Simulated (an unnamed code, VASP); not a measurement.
**ZrN (ZrN strained to the junction's net) in two plane-wave programs**

One calculation is typed for both programs; each brings its own data sets. How far apart do they land? The cell is generated by rule, not measured, and may not be a known phase. The structure shown is the end of the unnamed-code relaxation below.

Main program and level: unnamed code; plane waves, with VASP 6.6.1 beside it; PBE.

## Step 1: The starting structure

It takes space group R-3m (No. 166, trigonal). Conventional cell: a = 3.271 Å, b = 3.271 Å, c = 7.915 Å, α = 90.00°, β = 90.00°, γ = 120.00°. Zr has 6 N at 2.30 Å nearest. Nearest to N lie 6 Zr at 2.30 Å. Farther neighbours and most contacts between anions are not listed.

## Step 2: unnamed code: relaxation, PBE

The unnamed code runs on its default PAW (the set named soft_2) files.

This run makes the geometry at which the two programs are then compared.

The input, input.yaml:

```yaml
crystal:
  lattice:
    - [3.271, 0.0, 0.0]
    - [-1.6355, 2.8327690958, 0.0]
    - [0.0, 0.0, 7.9360406511]
  atoms:
    - { symbol: Zr, position: [0.0, 0.0, 0.0] }
    - { symbol: "N", position: [0.3333333333, 0.6666666667, 0.1666666667] }
    - { symbol: Zr, position: [0.6666666667, 0.3333333333, 0.3333333333] }
    - { symbol: "N", position: [0.0, 0.0, 0.5] }
    - { symbol: Zr, position: [0.3333333333, 0.6666666667, 0.6666666667] }
    - { symbol: "N", position: [0.6666666667, 0.3333333333, 0.8333333333] }
kpoints:
  mp_grid: { grid: [12, 12, 4] }
scf:
  occupations: { method: fermi_dirac, width: 0.1 }
  max_iter: 150
hamiltonian:
  xc: pbe
relax:
  f_tol: 0.01
  max_steps: 40
  cell: { fix: [a, b, angles] }
```

Run with:

```
$ dft run input.yaml --threads 4 --pin off --max-ram 18432MiB --backend cpu --events-out ev --progress --plain --runs-dir out
```

Numbers of over 12 decimals in the logs are rounded to 6 here.

What it wrote:

```text
Engine: dft, aarch64-unknown-linux-gnu
Pseudopotentials: kind: paw
Pseudopotential: Zr, paw, valence charge 12, recommended cutoff 420 eV (normal), Zr.paw
Pseudopotential: N, paw, valence charge 5, recommended cutoff 420 eV (normal), N.paw
Functional definition: PBE
  parameter kappa = 0.804
  parameter beta = 0.066725
  exchange = pbe_x(kappa = kappa, mu = beta*pi^2/3)
  correlation = pbe_c(beta = beta)
Crystal: 6 atoms, lattice volume = 73.535 Å³
Basis set: ecut = 420 eV, 1479 PW (Γ), exchange–correlation on 48×48×108 points (8 copies of the dense FFT grid, shifted against one another)
Bands: 32, of which v1, the nominal top of the filled ones, is band 26 counted from 1 (25 counted from 0)
Symmetry: 36 space group operations
Space group: R-3m (ITA 166), of the structure as read, at distance tolerance 4.2e-5 Å
k-points: 69 of 576
Non-local potential: Zr, projectors of the file, l = 0: 3, l = 1: 2, l = 2: 2, l = 3: 2
Non-local potential: N, projectors of the file, l = 0: 2, l = 1: 2, l = 2: 1
PAW form: soft (Blöchl's): semilocal exchange-correlation on the pseudo side does not see the compensation charge
PAW one-centre angular grid: Zr, 590 points (default); XC on 64 Gauss nodes
PAW one-centre angular grid: N, 110 points (default); XC on 64 Gauss nodes
Initial density: superposition of atomic densities (neutral atoms: chi_scale 0, normalization atom), corrected by the library's trained network
Initial wavefunctions: pseudopotential atomic-orbital guess
Functional: x = pbe(κ = 0.804, μ = 0.219515), c = pbe(β = 0.066725)
SCF iter   1: F=—  HF=-13713.961030 eV  |F-HF|=—  |Δ(HF+E_count)|=         —  Δρ=1.25e-3  dr2=1.30e-3  ethr=1.77e-3  ⟨swp⟩=4.7  Hψ=8379  notcnv=0
preconditioner: auto → Kerker (q_TF=auto, 2.567 Å⁻¹)  [metal: Δε(μ)=0.056 eV  Ē_g=17.356 eV  σ=0.100 eV  W_gap=0.14  n_scr=24 (ndim 8)  ℏωp=29.0 eV  f_vac=0.000  D(μ)=1.88/eV (n_scr^D=4)]
SCF iter   2: F=—  HF=-13713.959254 eV  |F-HF|=—  |Δ(HF+E_count)|=   1.78e-3  Δρ=4.66e-4  dr2=1.10e-4  ethr=2.55e-6  ⟨swp⟩=2.0  Hψ=4517  notcnv=0
SCF iter   3: F=—  HF=-13713.959317 eV  |F-HF|=—  |Δ(HF+E_count)|=   6.33e-5  Δρ=2.32e-4  dr2=2.99e-5  ethr=2.16e-7  ⟨swp⟩=2.2  Hψ=3763  notcnv=0
SCF iter   4: F=—  HF=-13713.959319 eV  |F-HF|=—  |Δ(HF+E_count)|=   1.25e-6  Δρ=3.79e-5  dr2=6.23e-7  ethr=5.87e-8  ⟨swp⟩=2.0  Hψ=3757  notcnv=0
iter 5 did not close the SCF: its close was put off for the readings that it lacked (scf_convergence_deferred on its scf_iter line)
SCF iter   5: F=-13713.959319 eV  HF=-13713.959319 eV  |F-HF|=2.92e-8  |Δ(HF+E_count)|=   2.70e-7  Δρ=8.67e-6  dr2=5.25e-8  ethr=1.22e-9  ⟨swp⟩=2.6  Hψ=3914  notcnv=0
SCF iter   6: F=-13713.959319 eV  HF=-13713.959319 eV  |F-HF|=1.07e-10  |Δ(HF+E_count)|=   7.98e-9  Δρ=2.39e-6  dr2=2.52e-9  ethr=1.03e-10  ⟨swp⟩=2.0  Hψ=7080  notcnv=0
SCF 1 converged in 6 iterations: F = -13713.959319 eV  dr2 = 2.52e-9
  greatest PAW one-centre occupation: 0.995 electrons in one spin orbital (limit 2), on the Zr atom at site 4 (counted from 0), in its partial waves of l = 0
relax step   1: F+E_penalty+E_count = -13713.95931884 eV  Δ(F+E_penalty+E_count) = +0.000e0 eV  max|allowed force component| = 4.297e-27 eV/Å  Δτ_max = 0.0000 Å  P = -2.572 GPa  Ω = 73.535 Å³  fix = [a, b, alpha, beta, gamma]  reactions: a -3.305, b -3.305 GPa  (6 SCF iters, dr2 threshold 1.00e-7 eV, accepted)
[...]
relax step   2: F+E_penalty+E_count = -13713.96011938 eV  Δ(F+E_penalty+E_count) = -8.005e-4 eV  max|allowed force component| = 1.139e-25 eV/Å  Δτ_max = 0.0000 Å  P = -1.177 GPa  Ω = 73.116 Å³  energy of the carried Pulay correction = +9.503e-4 eV  fix = [a, b, alpha, beta, gamma]  (4 SCF iters, dr2 threshold 6.00e-7 eV, rejected (line search))
[...]
relax step   3: F+E_penalty+E_count = -13713.96045833 eV  Δ(F+E_penalty+E_count) = -1.139e-3 eV  max|allowed force component| = 9.665e-29 eV/Å  Δτ_max = 0.0000 Å  P = -1.916 GPa  Ω = 73.337 Å³  energy of the carried Pulay correction = +4.496e-4 eV  fix = [a, b, alpha, beta, gamma]  reactions: a -2.871, b -2.871 GPa  (7 SCF iters, accepted)
[...]
relax step   4: F+E_penalty+E_count = -13713.96004100 eV  Δ(F+E_penalty+E_count) = +4.173e-4 eV  max|allowed force component| = 3.790e-28 eV/Å  Δτ_max = 0.0000 Å  P = -1.925 GPa  Ω = 73.337 Å³  fix = [a, b, alpha, beta, gamma]  reactions: a -2.877, b -2.877 GPa  stress off target by 2.29e-2 GPa on what of the cell is left free  SCF on the basis re-selected at this cell (its energy is not comparable with the rows above)  (4 SCF iters)
basis re-selected at this cell: Δ(F+E_penalty+E_count) = +4.173e-4 eV, ΔP = -0.009 GPa vs the last step (what re-selecting the basis moved, of the pressure what is left beyond the Pulay correction that the steps carried, after the strain that the cell walked since its last selection, with what the two solves' SCF thresholds leave and, on support functions, any second-order correction that the steps lacked; it is no m [...]
SCF converged after 4 iterations
Free energy (F): -13713.960041 eV
Harris-Foulkes:  -13713.960041 eV  (|F-HF|=3.64e-12)
Internal energy: -13713.897390 eV  (E = F + TS)
E sigma→0 (E₀):  -13713.928715 eV
Entropy (-TS):   -0.062651 eV (-10.442 meV/atom)
Fermi energy:    17.407512 eV
--- Per-component energies (eV) ---
  E_band       = -91.373641
  E_kinetic    = 1399.741570
  E_local      = -1893.470110  (includes V_loc(G=0)·N_el)
  E_nonlocal   = 369.381854
  E_hartree    = 569.385539
  E_xc         = -671.984824
  E_vxc        = -811.137381  (∫ρ·V_xc dr)
  E_paw        = -9241.090126  (= ΣΔE_a)
  E_vpaw       = -294.660958  (= ΣTr[D̂ρ^β])
  E_aug_tail   = 0.000343  (compensation charges beyond the density's cutoff)
  E_ewald      = -4245.861636
  E_smearing   = -0.062651  (= −TS)
  E_closure    = 0.000000  (closes the sum)
  Σ components = -13713.960041   (vs F -13713.960041, Δ=0.00e0)
--- Forces (eV/Å), atoms counted from 1 ---
  atom   1  Zr    -0.00000000     0.00000000     0.00000000
  atom   2  N      0.00000000     0.00000000     0.00000000
  atom   3  Zr     0.00000000    -0.00000000    -0.00000000
  atom   4  N     -0.00000000     0.00000000     0.00000000
  atom   5  Zr     0.00000000    -0.00000000     0.00000000
  atom   6  N     -0.00000000     0.00000000    -0.00000000
  max |Σ_I F_I| component: 5.59e-28 eV/Å
--- Stress (GPa, compression-positive) ---
       -2.876664       0.000000      -0.000000
       -0.000000      -2.876664      -0.000000
       -0.000000      -0.000000      -0.022876
  P = ⅓ Tr σ = -1.9254 GPa (-19.254 kbar)
--- Relaxed structure (3 steps of the walk, 2 accepted, 1 SCFs on fresh bases) ---
  F+E_penalty+E_count = -13713.96004100 eV   max|allowed force component| = 3.790e-28 eV/Å   (the final SCF, on the basis selected at the relaxed cell)
  cell:  # Å, volume = 73.3366 Å³
    - [3.271000, 0, 0]
    - [-1.635500, 2.832769, 0]
    - [0, 0, 7.914603]
  atoms:
    - { symbol: Zr, position: [0, 0, 0] }
    - { symbol: N, position: [0.333333, 0.666667, 0.166667] }
    - { symbol: Zr, position: [0.666667, 0.333333, 0.333333] }
    - { symbol: N, position: [0, 0, 0.500000] }
    - { symbol: Zr, position: [0.333333, 0.666667, 0.666667] }
    - { symbol: N, position: [0.666667, 0.333333, 0.833333] }
```

Wall time 8.6 s (4 threads of Arm Neoverse V1, shared host); peak memory 0.47 GiB.

## Step 3: VASP: single point, PBE

The same cell, functional, mesh and smearing now go to VASP, with its own data sets.

Lines of VASP's logs that name or quote its potential files are left out.

The input, INCAR:

```
SYSTEM = ZrN
PREC = Accurate
ENCUT = 600
EDIFF = 1E-06
NELM = 120
ISMEAR = -1
SIGMA = 0.1
LREAL = .FALSE.
ALGO = Normal
GGA = PE
NBANDS = 31
LASPH = .TRUE.
LORBIT = 11
LWAVE = .FALSE.
LCHARG = .FALSE.
ISIF = 2
GGA_COMPAT = .FALSE.
KPAR = 2
```

The input, POSCAR:

```
ZrN
1.0
    3.2710000000      0.0000000000      0.0000000000
   -1.6355000000      2.8327690958      0.0000000000
    0.0000000000      0.0000000000      7.9146029091
Zr N
3 3
Direct
    0.0000000000      0.0000000000      0.0000000000
    0.6666666667      0.3333333333      0.3333333333
    0.3333333333      0.6666666667      0.6666666667
    0.3333333333      0.6666666667      0.1666666667
    0.0000000000      0.0000000000      0.5000000000
    0.6666666667      0.3333333333      0.8333333333
```

The input, KPOINTS:

```
Automatic mesh
0
Gamma
12 12 4
0 0 0
```

Potentials, in the order of the species: Zr_sv and N (PBE family, release 64).

Run with:

```
$ mpirun -np 2 vasp_std
```

What it wrote:

```text
[banner, memory and clock lines left out]
running    2 mpi-ranks, on    1 nodes
 distrk:  each k-point on    1 cores,    2 groups
 distr:  one band on    1 cores,    1 groups

 POSCAR found type information on POSCAR ZrN
 POSCAR found :  2 types and       6 ions
 LDA part: xc-table for (Slater+PW92), standard interpolation
 POSCAR, INCAR and KPOINTS ok, starting setup
 FFT: planning ... GRIDC
 FFT: planning ... GRID_SOFT
 FFT: planning ... GRID
 WAVECAR not read
 entering main loop
       N       E                     dE             d eps       ncg     rms          rms(c)
DAV:   1     0.538476090199E+03    0.53848E+03   -0.30600E+04  4278   0.187E+03
DAV:   2    -0.259814136582E+02   -0.56446E+03   -0.55126E+03  5140   0.501E+02
DAV:   3    -0.693705366674E+02   -0.43389E+02   -0.43025E+02  6716   0.124E+02
DAV:   4    -0.715139464782E+02   -0.21434E+01   -0.21414E+01  6316   0.235E+01
DAV:   5    -0.715664855393E+02   -0.52539E-01   -0.52534E-01  5933   0.365E+00    0.366E+01
DAV:   6    -0.612573902612E+02    0.10309E+02   -0.65618E+01  4939   0.402E+01    0.156E+01
DAV:   7    -0.611832441941E+02    0.74146E-01   -0.59087E+00  6700   0.110E+01    0.898E+00
DAV:   8    -0.611571264303E+02    0.26118E-01   -0.36436E-01  5173   0.393E+00    0.949E-01
DAV:   9    -0.611472541057E+02    0.98723E-02   -0.13318E-01  6153   0.149E+00    0.659E-01
DAV:  10    -0.611465844906E+02    0.66962E-03   -0.17589E-02  5357   0.878E-01    0.165E-01
DAV:  11    -0.611466672918E+02   -0.82801E-04   -0.70224E-04  6441   0.201E-01    0.519E-02
DAV:  12    -0.611466436945E+02    0.23597E-04   -0.46072E-05  5858   0.406E-02    0.918E-03
DAV:  13    -0.611466442615E+02   -0.56708E-06   -0.19581E-06  4001   0.102E-02
   1 F= -.61146644E+02 E0= -.61115337E+02  d E =-.626145E-01
```

Hardware: 2 MPI ranks of Intel Xeon Platinum 8375C at 2.90GHz (Ice Lake), shared host.

From OUTCAR (step 3):

```text
ion  position               nearest neighbor table
   1  0.000  0.000  0.000-   4 2.30   6 2.30   6 2.30   4 2.30   6 2.30   4 2.30   2 3.24   3 3.24
                             3 3.24   2 3.24   2 3.24   3 3.24
   2  0.667  0.333  0.333-   4 2.30   4 2.30   5 2.30   4 2.30   5 2.30   5 2.30   1 3.24   1 3.24
                             1 3.24   3 3.24   3 3.24   3 3.24
   3  0.333  0.667  0.667-   6 2.30   6 2.30   5 2.30   6 2.30   5 2.30   5 2.30   1 3.24   1 3.24
                             1 3.24   2 3.24   2 3.24   2 3.24
   4  0.333  0.667  0.167-   2 2.30   2 2.30   1 2.30   2 2.30   1 2.30   1 2.30
   5  0.000  0.000  0.500-   2 2.30   3 2.30   2 2.30   3 2.30   2 2.30   3 2.30
   6  0.667  0.333  0.833-   3 2.30   3 2.30   1 2.30   3 2.30   1 2.30   1 2.30

  LATTYP: Found a hexagonal cell.
 ALAT       =     3.2710000000
 C/A-ratio  =     2.4196279147

 Subroutine GETGRP returns: Found 12 space group operations
 (whereof 12 operations were pure point group operations)

The static configuration has the point symmetry D_3d.

 Found     69 irreducible k-points:

   k-points           NKPTS =     69   k-points in BZ     NKDIM =     69   number of bands    NBANDS=     31

   dimension x,y,z NGX =    28 NGY =   28 NGZ =   64
   dimension x,y,z NGXF=    56 NGYF=   56 NGZF=  128

   ENCUT  =  600.0 eV  44.10 Ry    6.64 a.u.   6.53  6.53 15.81*2*pi/ulx,y,z

   NELECT =      51.0000    total number of electrons

 k-points in reciprocal lattice and weights: Automatic mesh
   0.00000000  0.00000000  0.00000000       0.002
   0.08333333 -0.00000000  0.00000000       0.010
   0.16666667  0.00000000  0.00000000       0.010
   0.25000000  0.00000000  0.00000000       0.010
   0.33333333  0.00000000  0.00000000       0.010
   0.41666667  0.00000000  0.00000000       0.010
   0.50000000  0.00000000  0.00000000       0.005
   0.08333333  0.08333333  0.00000000       0.010
   0.16666667  0.08333333  0.00000000       0.021
[...]
0.33333333  0.25000000  0.50000000       0.021
   0.33333333  0.33333333  0.50000000       0.003

 average (electrostatic) potential at core
       1 -72.5889       2 -72.5889       3 -72.5889       4 -57.7533       5 -57.7533
       6 -57.7533

 E-fermi :  11.7780

 k-point     1 :       0.0000    0.0000    0.0000
  band No.  band energies     occupation
    ...
     23       9.1268      2.00000
     24       9.1863      2.00000
     25      11.3334      1.97682
     26      11.3334      1.97682
     27      11.4978      1.88555
     28      13.1246      0.00000
     29      13.1246      0.00000
     30      13.3366      0.00000
     31      13.3367      0.00000

 k-point     2 :       0.0833   -0.0000    0.0000
  band No.  band energies     occupation
    ...
     23       8.8555      2.00000
     24       8.8661      2.00000
     25      11.3779      1.96405
     26      11.6213      1.65467
     27      11.7359      1.20751
     28      12.3313      0.00787
     29      12.8703      0.00004
     30      13.3604      0.00000
     31      13.5952      0.00000

 k-point     3 :       0.1667    0.0000    0.0000
  band No.  band energies     occupation
    ...
     22       7.3851      2.00000
     23       8.1995      2.00000
     24       8.3025      2.00000
     25      11.2792      1.98645
     26      11.3971      1.95660
     27      12.2782      0.01336
     28      12.3339      0.00768
     29      12.9737      0.00001
     30      13.2801      0.00000
     31      14.2869      0.00000

  Total       -1.2530741     -1.2530741      0.0517313      0.0000000      0.0000000     -0.0000000
  in kB      -27.3757782    -27.3757782      1.1301687      0.0000000      0.0000000     -0.0000000
  external PRESSURE =     -17.8737959 kB  Pullay stress =       0.0000000 kB

  energy-cutoff  :      600.00
  volume of cell :       73.34
      direct lattice vectors                 reciprocal lattice vectors
     3.271000000  0.000000000  0.000000000     0.305716906  0.176505738  0.000000000
    -1.635500000  2.832769096  0.000000000     0.000000000  0.353011476  0.000000000
     0.000000000  0.000000000  7.914602909     0.000000000  0.000000000  0.126348727

 POSITION                                       TOTAL-FORCE (eV/Angst)
 -----------------------------------------------------------------------------------
      0.00000      0.00000      0.00000         0.000000      0.000000     -0.000000
      1.63550      0.94426      2.63820        -0.000000     -0.000000     -0.000000
     -0.00000      1.88851      5.27640        -0.000000      0.000000     -0.000000
     -0.00000      1.88851      1.31910         0.000000      0.000000     -0.000000
      0.00000      0.00000      3.95730         0.000000      0.000000     -0.000000
      1.63550      0.94426      6.59550         0.000000      0.000000      0.000000
 -----------------------------------------------------------------------------------
    total drift:                               -0.000000      0.000000      0.000000

  FREE ENERGIE OF THE ION-ELECTRON SYSTEM (eV)
  ---------------------------------------------------
  free  energy   TOTEN  =       -61.1466442615 eV

  energy  without entropy=      -61.0840297517  energy(sigma->0) =      -61.11533701

 total charge
# of ion       s       p       d       tot
------------------------------------------
    1        2.158   6.027   1.654   9.839
    2        2.158   6.027   1.654   9.839
    3        2.158   6.027   1.654   9.839
    4        1.238   2.457   0.000   3.696
    5        1.238   2.457   0.000   3.696
    6        1.238   2.457   0.000   3.696
--------------------------------------------------
tot         10.189  25.453   4.961  40.603

[... 3 further parts left out ...]
```

The run ends at a pressure of -1.79 GPa.

## Step 4: Differences

Known differences besides the potentials themselves: the cutoff is 420 eV in the unnamed code and 600 eV in VASP; the unnamed code's pressure holds a Pulay correction, VASP's none. Total energies have different zeros and are not compared.

The two programs side by side:

| quantity | unnamed code | VASP | difference |
| --- | --- | --- | --- |
| pressure (GPa) | -1.93 | -1.79 | -0.14 |

## Step 5: Summary of results

| Property | Result |
| --- | --- |
| difference in pressure (single point, PBE) | -0.14 GPa |

The difference in pressure is -0.14 GPa (single point, PBE), within the 1 GPa picked in this series as the mark of a large difference. Such differences can come from data sets, numerical settings and the points named under the comparisons, not from the functional's error against experiment.

[Lines on the potential files, build, host, timing and source positions are cut from VASP's logs without a mark.]

[Logs are printed without paths, hosts, clocks, repeated set-up lines and the standing remarks that a program may print on its own settings, such as how far it seeks lower states.]

[Hosts, paths, dates, database ids (printed as entryN), source tags and the programs' standing remarks are cut or masked in the printed files.]

[VASP runs that did not converge can be left out without a line of their own.]
